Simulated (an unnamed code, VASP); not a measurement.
## AlPt (Al-Pt-Pt-Al stack, (111) layers) in two plane-wave programs

Aim: how closely do two programs agree when they are given the same cell, functional and k mesh? Of the first pair: The structure shown is the start of the unnamed-code relaxation below; VASP solves that cell, so the two are compared at the walk's first step.

Method: plane waves, with VASP 6.6.1 beside it; PBEsol, in the unnamed code.

## (1) Starting point

The cell holds 4 atoms: 2 Al and 2 Pt. Its edges and angles: a = 2.772 Å, b = 2.772 Å, c = 37.379 Å, α = 90.0°, β = 90.0°, γ = 120.0°. It derives from AlPt. Vacuum lies along c. The height across the vacuum is the one that the program set for its solve, not the one typed.

## (2) the unnamed code: relaxation, PBEsol

The unnamed code runs on its PAW soft_1 files.

The two programs are compared at the cell with which this relaxation starts, whose forces are those of its first step.

Input file input.yaml:

```yaml
crystal:
  lattice:
    - [2.77186, 0.0, 0.0]
    - [-1.38593, 2.4005, 0.0]
    - [0.0, 0.0, 17.78964]
  atoms:
    - { symbol: Al, position: [0.0, 0.0, 0.30916872] }
    - { symbol: Pt, position: [0.33333333, 0.66666667, 0.43638957] }
    - { symbol: Pt, position: [0.66666667, 0.33333333, 0.56361043] }
    - { symbol: Al, position: [0.0, 0.0, 0.69083128] }
  periodic: [true, true, false]
kpoints:
  mp_grid: { grid: [9, 9, 1] }
hamiltonian:
  xc: pbesol
  pseudopotentials: { kind: paw, paw: { folder: soft_1 }, xc_functional: pbe }
scf:
  occupations: { method: gaussian, width: 0.1 }
output:
  forces: true
  stress: true
  eigenvalues: true
relax:
  adjacent_minimum: "off"
  f_tol: 0.05
  max_steps: 80
  cell: { stress_2d_tol: 0.02 }
```

Run with:

```sh
$ dft run input.yaml --threads 4 --pin off --max-ram 12288MiB --backend cpu --events-out ev --progress --plain --runs-dir out
```

Numbers of over 12 decimals in the logs are rounded to 6 here.

Output:

```text
Warning: crystal.periodic: the lattice vector that does not repeat stood 0.000° off the slab's normal, 17.790 Å along it as the deck builds it. The run solves the slab on a vector along the normal, 37.379 Å long, with every atom where it was (on the deck's vector they left 11.00 Å outside them, and the widest stretch free of ions among them is 2.26 Å). A fractional position that the run reports is one of the run's ce [...]
The last accepted step is kept in <dir> (removed where the run ends without a failure and the disk answers)
crystal.periodic: the lattice vector that does not repeat stood 0.000° off the slab's normal, 17.790 Å along it as the deck builds it. The run solves the slab on a vector along the normal, 37.379 Å long, with every atom where it was (on the deck's vector they left 11.00 Å outside them, and the widest stretch free of ions among them is 2.26 Å). A fractional position that the run reports is one of the run's cell, which [...]
Engine: dft, aarch64-unknown-linux-gnu
Pseudopotentials: kind: paw
Pseudopotential: Al, paw, valence charge 3, recommended cutoff 420 eV (normal), soft_1/Al.paw
Pseudopotential: Pt, paw, valence charge 18, recommended cutoff 420 eV (normal), soft_1/Pt.paw
Functional definition: PBEsol
  exchange = pbesol_x
  correlation = pbesol_c
Crystal: 4 atoms, lattice volume = 248.716 Å³
Basis set: ecut = 420 eV, 4889 PW (Γ), exchange–correlation on 40×40×500 points (8 copies of the dense FFT grid, shifted against one another)
Bands: 26, of which v1, the nominal top of the filled ones, is band 21 counted from 1 (20 counted from 0)
Symmetry: 12 space group operations
Space group: P-3m1 (ITA 164), of the structure as read, at distance tolerance 6.3e-5 Å
k-points: 12 of 81
Non-local potential: Al, projectors of the file, l = 0: 2, l = 1: 2, l = 2: 1
Non-local potential: Pt, projectors of the file, l = 0: 3, l = 1: 2, l = 2: 2, l = 3: 1
PAW form: soft (Blöchl's): semilocal exchange-correlation on the pseudo side does not see the compensation charge
PAW frozen core: Al, regenerated for the run's functional, and the local potential with it (the file was generated under x = pbe(κ = 0.804, μ = 0.219515), c = pbe(β = 0.066725))
PAW frozen core: Pt, regenerated for the run's functional, and the local potential with it (the file was generated under x = pbe(κ = 0.804, μ = 0.219515), c = pbe(β = 0.066725))
PAW one-centre angular grid: Al, 110 points (default); XC on 64 Gauss nodes
PAW one-centre angular grid: Pt, 590 points (default); XC on 64 Gauss nodes
Initial density: superposition of atomic densities (neutral atoms: chi_scale 0, normalization atom)
Initial wavefunctions: pseudopotential atomic-orbital guess
Functional: x = pbesol(κ = 0.804, μ = 0.123457), c = pbesol(β = 0.046)
[...]
Crystal: 4 atoms, lattice volume = 245.006 Å³
iter 1 solved again at ethr=1.16e-7 eV; its pass at ethr=3.10e-3 eV (dr2=4.89e-5 eV) is discarded
SCF iter   1: F=—  HF=-25820.701284 eV  |F-HF|=—  |Δ(HF+E_count)|=         —  Δρ=1.08e-4  dr2=4.85e-5  ethr=1.16e-7  ⟨swp⟩=3.6  Hψ=2163  notcnv=0
preconditioner: auto → LDOS  [metal: Δε(μ)=0.057 eV  Ē_g=6.980 eV  σ=0.100 eV  W_gap=0.31  n_scr=24 (ndim 8)  ℏωp=12.1 eV  f_vac=0.704  D(μ)=2.27/eV (n_scr^D=14)  β→1.0]
SCF iter   2: F=—  HF=-25820.701304 eV  |F-HF|=—  |Δ(HF+E_count)|=   1.92e-5  Δρ=6.87e-5  dr2=2.69e-5  ethr=1.15e-7  ⟨swp⟩=2.8  Hψ=582  notcnv=0
SCF iter   3: F=—  HF=-25820.701290 eV  |F-HF|=—  |Δ(HF+E_count)|=   1.38e-5  Δρ=2.31e-5  dr2=7.37e-6  ethr=6.40e-8  ⟨swp⟩=3.5  Hψ=697  notcnv=0
SCF iter   4: F=—  HF=-25820.701282 eV  |F-HF|=—  |Δ(HF+E_count)|=   7.55e-6  Δρ=5.91e-6  dr2=9.21e-8  ethr=1.75e-8  ⟨swp⟩=3.0  Hψ=547  notcnv=0
SCF iter   5: F=—  HF=-25820.701256 eV  |F-HF|=—  |Δ(HF+E_count)|=   2.58e-5  Δρ=1.42e-6  dr2=1.00e-8  ethr=2.19e-10  ⟨swp⟩=4.1  Hψ=785  notcnv=0
SCF iter   6: F=-25820.701256 eV  HF=-25820.701256 eV  |F-HF|=1.01e-9  |Δ(HF+E_count)|=   1.91e-9  Δρ=3.09e-7  dr2=4.04e-10  ethr=6.88e-12  ⟨swp⟩=11.5  Hψ=2031  notcnv=0
SCF 6 converged in 6 iterations: F = -25820.701256 eV  dr2 = 4.04e-10
relax step   6: F+E_penalty+E_count = -25820.70125640 eV  Δ(F+E_penalty+E_count) = -1.990e-5 eV  max|allowed force component| = 1.208e-3 eV/Å  Δτ_max = 0.0019 Å  P = +0.046 N/m  Ω = 245.006 Å³  energy of the carried Pulay correction = +2.796e-4 eV  fix = [c, alpha, beta]  reactions: c +0.000 N/m  (6 SCF iters, dr2 threshold 2.89e-9 eV, accepted)
[...]
relax step   7: F+E_penalty+E_count = -25820.70125471 eV  Δ(F+E_penalty+E_count) = +1.684e-6 eV  max|allowed force component| = 1.984e-4 eV/Å  Δτ_max = 0.0008 Å  P = +0.001 N/m  Ω = 245.083 Å³  energy of the carried Pulay correction = +2.738e-4 eV  fix = [c, alpha, beta]  reactions: c +0.000 N/m  (5 SCF iters, dr2 threshold 1.91e-9 eV, accepted)
[...]
relax step   8: F+E_penalty+E_count = -25820.70097109 eV  Δ(F+E_penalty+E_count) = +2.836e-4 eV  max|allowed force component| = 1.742e-4 eV/Å  Δτ_max = 0.0000 Å  P = +0.003 N/m  Ω = 245.083 Å³  fix = [c, alpha, beta]  reactions: c +0.000 N/m  stress off target by 2.69e-3 N/m on what of the cell is left free  SCF on the basis re-selected at this cell (its energy is not comparable with the rows above)  (8 SCF iters)
basis re-selected at this cell: Δ(F+E_penalty+E_count) = +2.836e-4 eV, ΔP = +0.002 N/m vs the last step (what re-selecting the basis moved, of the pressure what is left beyond the Pulay correction that the steps carried, after the strain that the cell walked since its last selection, with what the two solves' SCF thresholds leave and, on support functions, any second-order correction that the steps lacked; it is no m [...]
SCF converged after 8 iterations
Free energy (F): -25820.700971 eV
Harris-Foulkes:  -25820.700971 eV  (|F-HF|=1.02e-10)
Internal energy: -25820.689606 eV  (E = F + TS)
E sigma→0 (E₀):  -25820.695288 eV
Entropy (-TS):   -0.011365 eV (-2.841 meV/atom)
Fermi energy:    -4.639647 eV
--- Per-component energies (eV) ---
  E_band       = -1323.719812
  E_kinetic    = 1241.659848
  E_local      = -181895.701258  (includes V_loc(G=0)·N_el)
  E_nonlocal   = 434.408787
  E_hartree    = 90072.802847
  E_xc         = -537.547496
  E_vxc        = -601.427913  (∫ρ·V_xc dr)
  E_paw        = -19605.841511  (= ΣΔE_a)
  E_vpaw       = -648.267357  (= ΣTr[D̂ρ^β])
  E_aug_tail   = 0.002230  (compensation charges beyond the density's cutoff)
  E_ewald      = 84468.914606
  E_core_change = 0.612341  (= ΣΔE_core)
  E_smearing   = -0.011365  (= −TS)
  E_closure    = 0.000000  (closes the sum)
  Σ components = -25820.700971   (vs F -25820.700971, Δ=0.00e0)
--- Forces (eV/Å), atoms counted from 1 ---
  atom   1  Al    -0.00000000    -0.00000000     0.00017424
  atom   2  Pt    -0.00000000     0.00000000    -0.00003682
  atom   3  Pt    -0.00000000     0.00000000     0.00003682
  atom   4  Al     0.00000000     0.00000000    -0.00017424
  max |Σ_I F_I| component: 4.63e-18 eV/Å
--- 2D stress c σ (N/m, compression-positive) ---
        0.002689       0.000000      -0.000000
        0.000000       0.002689      -0.000000
       -0.000000      -0.000000       0.000000
  P = ½ c Tr σ = 0.0027 N/m
--- Band table (eV; the first three rows and the last of 12) ---
  k-point 0: bands = [... 17 lower, -7.6135, -6.4674, -6.3151, -6.3151, -5.7597, -5.7597, -1.4585 (-1.4586°), -0.8435, ... 1 higher]
  k-point 1: bands = [... 17 lower, -7.6055, -7.1597, -6.4675, -6.3408, -5.7867, -4.7445, -1.2172 (-1.2173°), -0.4566, ... 1 higher]
  k-point 2: bands = [... 17 lower, -7.1468, -7.0508, -6.6697, -6.0656, -5.8755, -3.3997, -0.5793 (-0.5793°), 0.5438, ... 1 higher]
  k-point 11: bands = [... 17 lower, -7.2750, -4.4282, -4.4282, -3.9795, -3.9795, -2.8205, -2.4241, -0.0055, ... 1 higher]
  ° read free of the cell's end (the report's vacuum.weakly_bound_levels)
--- Relaxed structure (7 steps of the walk, 7 accepted, 1 SCFs on fresh bases) ---
  F+E_penalty+E_count = -25820.70097109 eV   max|allowed force component| = 1.742e-4 eV/Å   (the final SCF, on the basis selected at the relaxed cell)
  cell:  # Å, volume = 245.0833 Å³
    - [2.751542, 0.0, 0]
    - [-1.375771, 2.382905, 0]
    - [0, 0, 37.379279]
  atoms:
    - { symbol: Al, position: [1.7165657099711425e-18, 0, 0.148860] }
    - { symbol: Pt, position: [0.333333, 0.666667, 0.204590] }
    - { symbol: Pt, position: [0.666667, 0.333333, 0.271332] }
    - { symbol: Al, position: [-1.7165657099711428e-18, 0, 0.327062] }
```

Elapsed: 15 s, on 4 threads of Arm Neoverse V1, shared host; peak memory 0.57 GiB.

Reading the cycles: dr2 is the Hartree energy of the density residual (eV), the measure of convergence; HF is the Harris–Foulkes estimate of the energy, which meets the free energy F at convergence.

## (3) VASP: single point, PBEsol, start cell, pair 1

The same cell, functional, mesh and smearing now go to VASP, with its own data sets.

Lines of VASP's logs that name or quote its potential files are left out.

Input file INCAR:

```
SYSTEM = AlPt
PREC = Accurate
ENCUT = 400
EDIFF = 1E-06
NELM = 120
ISMEAR = 0
SIGMA = 0.1
LREAL = .FALSE.
ALGO = Normal
GGA = PS
NBANDS = 19
LASPH = .TRUE.
LORBIT = 11
LWAVE = .FALSE.
LCHARG = .FALSE.
ISIF = 2
LDIPOL = .TRUE.
IDIPOL = 3
DIPOL = 0.5 0.5 0.238
LVHAR = .TRUE.
GGA_COMPAT = .FALSE.
NELMDL = -8
KPAR = 2
```

Input file POSCAR:

```
AlPt
1.0
    2.7718590000      0.0000000000      0.0000000000
   -1.3859300000      2.4005010000      0.0000000000
    0.0000000000      0.0000000000     37.3792790000
Al Pt
2 2
Direct
    0.0000000000      0.0000000000      0.1471403448
    0.0000000000      0.0000000000      0.3287821576
    0.3333333333      0.6666666667      0.2076876068
    0.6666666667      0.3333333333      0.2682348956
```

Input file KPOINTS:

```
Automatic mesh
0
Gamma
9 9 1
0 0 0
```

Potentials, in the order of the species: Al and Pt (PBE family, release 64).

Run with:

```sh
$ mpirun -np 2 vasp_std
```

Output:

```text
[banner, memory and clock lines left out]
running    2 mpi-ranks, on    1 nodes
 distrk:  each k-point on    1 cores,    2 groups
 distr:  one band on    1 cores,    1 groups

 POSCAR found type information on POSCAR AlPt
 POSCAR found :  2 types and       4 ions
|                                                                             |
|               ----> ADVICE to this user running VASP <----                  |
|                                                                             |
|     You enforced a specific xc type in the INCAR file but a different       |
|     [... a line on the potential file left out ...]
|     I HOPE YOU KNOW WHAT YOU ARE DOING!                                     |
|                                                                             |

 LDA part: xc-table for (Slater+PW92), standard interpolation
 POSCAR, INCAR and KPOINTS ok, starting setup
 FFT: planning ... GRIDC
 FFT: planning ... GRID_SOFT
 FFT: planning ... GRID
 WAVECAR not read
 entering main loop
       N       E                     dE             d eps       ncg     rms          rms(c)
DAV:   1     0.146420024386E+03    0.14642E+03   -0.79529E+03   464   0.827E+02
DAV:   2    -0.138200788874E+02   -0.16024E+03   -0.15090E+03   665   0.175E+02
DAV:   3    -0.241871903636E+02   -0.10367E+02   -0.97310E+01   561   0.484E+01
DAV:   4    -0.244410151345E+02   -0.25382E+00   -0.25310E+00   636   0.840E+00
DAV:   5    -0.244466280441E+02   -0.56129E-02   -0.56121E-02   643   0.111E+00
DAV:   6    -0.244467605209E+02   -0.13248E-03   -0.13247E-03   628   0.149E-01
DAV:   7    -0.244467657820E+02   -0.52611E-05   -0.52613E-05   651   0.237E-02
DAV:   8    -0.244467660191E+02   -0.23710E-06   -0.23688E-06   521   0.406E-03    0.168E+01
DAV:   9    -0.244345303415E+02    0.12236E-01   -0.28486E+01   526   0.283E+01    0.152E+01
DAV:  10    -0.228202846781E+02    0.16142E+01   -0.13533E+01   491   0.172E+01    0.511E+00
DAV:  11    -0.226818077062E+02    0.13848E+00   -0.60858E-01   519   0.480E+00    0.132E+00
DAV:  12    -0.226782567054E+02    0.35510E-02   -0.56684E-02   587   0.125E+00    0.783E-01
DAV:  13    -0.226743909629E+02    0.38657E-02   -0.51577E-02   573   0.125E+00    0.299E-01
DAV:  14    -0.226724249469E+02    0.19660E-02   -0.17108E-02   526   0.696E-01    0.156E-01
[...]
DAV:  19    -0.226727708823E+02   -0.24970E-03   -0.19544E-05   535   0.206E-02    0.779E-03
DAV:  20    -0.226728165304E+02   -0.45648E-04   -0.74227E-06   472   0.119E-02    0.279E-03
DAV:  21    -0.226728528374E+02   -0.36307E-04   -0.38943E-06   413   0.548E-03    0.138E-03
DAV:  22    -0.226728847512E+02   -0.31914E-04   -0.15161E-06   370   0.363E-03    0.916E-04
DAV:  23    -0.226729042077E+02   -0.19457E-04   -0.11508E-06   394   0.264E-03    0.389E-04
DAV:  24    -0.226729096362E+02   -0.54284E-05   -0.21574E-07   396   0.112E-03    0.175E-04
DAV:  25    -0.226729139761E+02   -0.43399E-05   -0.20757E-07   345   0.955E-04    0.945E-05
DAV:  26    -0.226729148730E+02   -0.89695E-06   -0.17194E-08   362   0.401E-04
   1 F= -.22672915E+02 E0= -.22666265E+02  d E =-.132993E-01
```

From OUTCAR (step 3):

```text
ion  position               nearest neighbor table
   1  0.000  0.000  0.147-   3 2.77   3 2.77   3 2.77
   2  0.000  0.000  0.329-   4 2.77   4 2.77   4 2.77
   3  0.333  0.667  0.208-   1 2.77   1 2.77   1 2.77   4 2.77   4 2.77   4 2.77
   4  0.667  0.333  0.268-   2 2.77   2 2.77   2 2.77   3 2.77   3 2.77   3 2.77

  LATTYP: Found a hexagonal cell.
 ALAT       =     2.7718590000
 C/A-ratio  =    13.4852743231

 Subroutine GETGRP returns: Found 12 space group operations
 (whereof  6 operations were pure point group operations)

The static configuration has the point symmetry C_3v.
 The point group associated with its full space group is D_3d.

 Found     12 irreducible k-points:

   k-points           NKPTS =     12   k-points in BZ     NKDIM =     12   number of bands    NBANDS=     19

   dimension x,y,z NGX =    18 NGY =   18 NGZ =  250
   dimension x,y,z NGXF=    36 NGYF=   36 NGZF=  500

   ENCUT  =  400.0 eV  29.40 Ry    5.42 a.u.   4.52  4.52 60.96*2*pi/ulx,y,z

   NELECT =      26.0000    total number of electrons

 k-points in reciprocal lattice and weights: Automatic mesh
   0.00000000  0.00000000  0.00000000       0.012
   0.11111111  0.00000000  0.00000000       0.074
   0.22222222  0.00000000  0.00000000       0.074
   0.33333333  0.00000000  0.00000000       0.074
   0.44444444  0.00000000  0.00000000       0.074
   0.11111111  0.11111111  0.00000000       0.074
   0.22222222  0.11111111  0.00000000       0.148
   0.33333333  0.11111111  0.00000000       0.148
   0.44444444  0.11111111  0.00000000       0.074
   0.22222222  0.22222222  0.00000000       0.074
   0.33333333  0.22222222  0.00000000       0.148
   0.33333333  0.33333333  0.00000000       0.025

 dipolmoment           0.000000      0.000000     -0.000000 electrons x Angstroem

 average (electrostatic) potential at core
       1 -81.1476       2 -81.1476       3 -74.7484       4 -74.7484

 E-fermi :  -0.8635

 k-point     1 :       0.0000    0.0000    0.0000
  band No.  band energies     occupation
    ...
     11      -2.8076      2.00000
     12      -2.6019      2.00000
     13      -2.6019      2.00000
     14      -1.6735      2.00000
     15      -1.6735      2.00000
     16       1.9130      0.00000
     17       2.5916      0.00000
     18       3.5000      0.00000
     19       3.5980      0.00000

 k-point     2 :       0.1111    0.0000    0.0000
  band No.  band energies     occupation
    ...
     11      -3.4113      2.00000
     12      -2.7306      2.00000
     13      -2.5845      2.00000
     14      -1.6637      2.00000
     15      -0.8299      0.63510
     16       2.1815      0.00000
     17       3.0111      0.00000
     18       3.8252      0.00000
     19       3.9118      0.00000

 k-point     3 :       0.2222    0.0000    0.0000
  band No.  band energies     occupation
    ...
     10      -3.3384      2.00000
     11      -3.2981      2.00000
     12      -2.6980      2.00000
     13      -2.2107      2.00000
     14      -1.6789      2.00000
     15       0.3884      0.00000
     16       2.8812      0.00000
     17       4.0677      0.00000
     18       4.7869      0.00000
     19       4.8280      0.00000

  Total       -1.6903777     -1.6903786     -1.5318865      0.0000004      0.0000000      0.0000000
  in kB      -10.8890598    -10.8890660     -9.8680925      0.0000023      0.0000000      0.0000000
  external PRESSURE =     -10.5487394 kB  Pullay stress =       0.0000000 kB

  energy-cutoff  :      400.00
  volume of cell :      248.72
      direct lattice vectors                 reciprocal lattice vectors
     2.771859000  0.000000000  0.000000000     0.360768712  0.208289928  0.000000000
    -1.385930000  2.400501000  0.000000000     0.000000000  0.416579706  0.000000000
     0.000000000  0.000000000 37.379279000     0.000000000  0.000000000  0.026752790

 POSITION                                       TOTAL-FORCE (eV/Angst)
 -----------------------------------------------------------------------------------
      0.00000      0.00000      5.50000         0.000000      0.000000      0.833150
      0.00000      0.00000     12.28964        -0.000000      0.000000     -0.833150
     -0.00000      1.60033      7.76321         0.000000      0.000000     -1.836698
      1.38593      0.80017     10.02643        -0.000000      0.000000      1.836698
 -----------------------------------------------------------------------------------
    total drift:                               -0.000000      0.000000     -0.000000

  FREE ENERGIE OF THE ION-ELECTRON SYSTEM (eV)
  ---------------------------------------------------
  free  energy   TOTEN  =       -22.6729148730 eV

  energy  without entropy=      -22.6596155404  energy(sigma->0) =      -22.66626521

 vacuum level on the upper side and lower side of the slab         3.521         3.521

 total charge
# of ion       s       p       d       tot
------------------------------------------
    1        0.418   0.330   0.000   0.748
    2        0.418   0.330   0.000   0.748
    3        0.655   0.598   8.098   9.351
    4        0.655   0.598   8.098   9.351
--------------------------------------------------
tot          2.147   1.856  16.195  20.199

[... 3 further parts left out ...]
```

The run ends at a pressure of -1.05 GPa, with forces up to 1.8 eV/Å.

## (4) Differences

Known differences besides the potentials themselves: the unnamed code cuts the interaction across the vacuum, VASP repeats the sheet with a dipole correction (LDIPOL); the data sets hold 42 valence electrons in the unnamed code (on its PAW soft_1 files) and 26 in VASP; the cutoff is 420 eV in the unnamed code and 400 eV in VASP; the unnamed code makes its cores anew for this functional, VASP keeps those of its PBE data sets. Total energies have different zeros and are not compared.

Forces (eV/Å; atoms numbered as in POSCAR):

```
atom       unnamed x, y, z          VASP x, y, z
 Al1   0.000, 0.000, 0.829   0.000, 0.000, 0.833
 Al2  0.000, 0.000, -0.829  0.000, 0.000, -0.833
 Pt3  0.000, 0.000, -1.845  0.000, 0.000, -1.837
 Pt4   0.000, 0.000, 1.845   0.000, 0.000, 1.837
```

The forces differ by 3.7 meV/Å r.m.s., which is 0.5 % of the r.m.s. force of 0.823 eV/Å (both taken over all components). Where the cell holds vacuum, a pressure given here is an average over it and none of the material.

## (5) the unnamed code: relaxation, PBEsol

This run makes the geometry at which the two programs are then compared.

The structure compared here is the end of the unnamed-code relaxation.

This is the run of step 2 again, met here at its other cell.

[end of part 1 of 2]

[Lines on the potential files, build, host, timing and source positions are cut from VASP's logs without a mark.]

[Logs are printed without paths, hosts, clocks, repeated set-up lines and the standing remarks that a program may print on its own settings, such as how far it seeks lower states.]

[Hosts, paths, dates, database ids (printed as entryN), source tags and the programs' standing remarks are cut or masked in the printed files.]

[VASP runs that did not converge can be left out without a line of their own.]
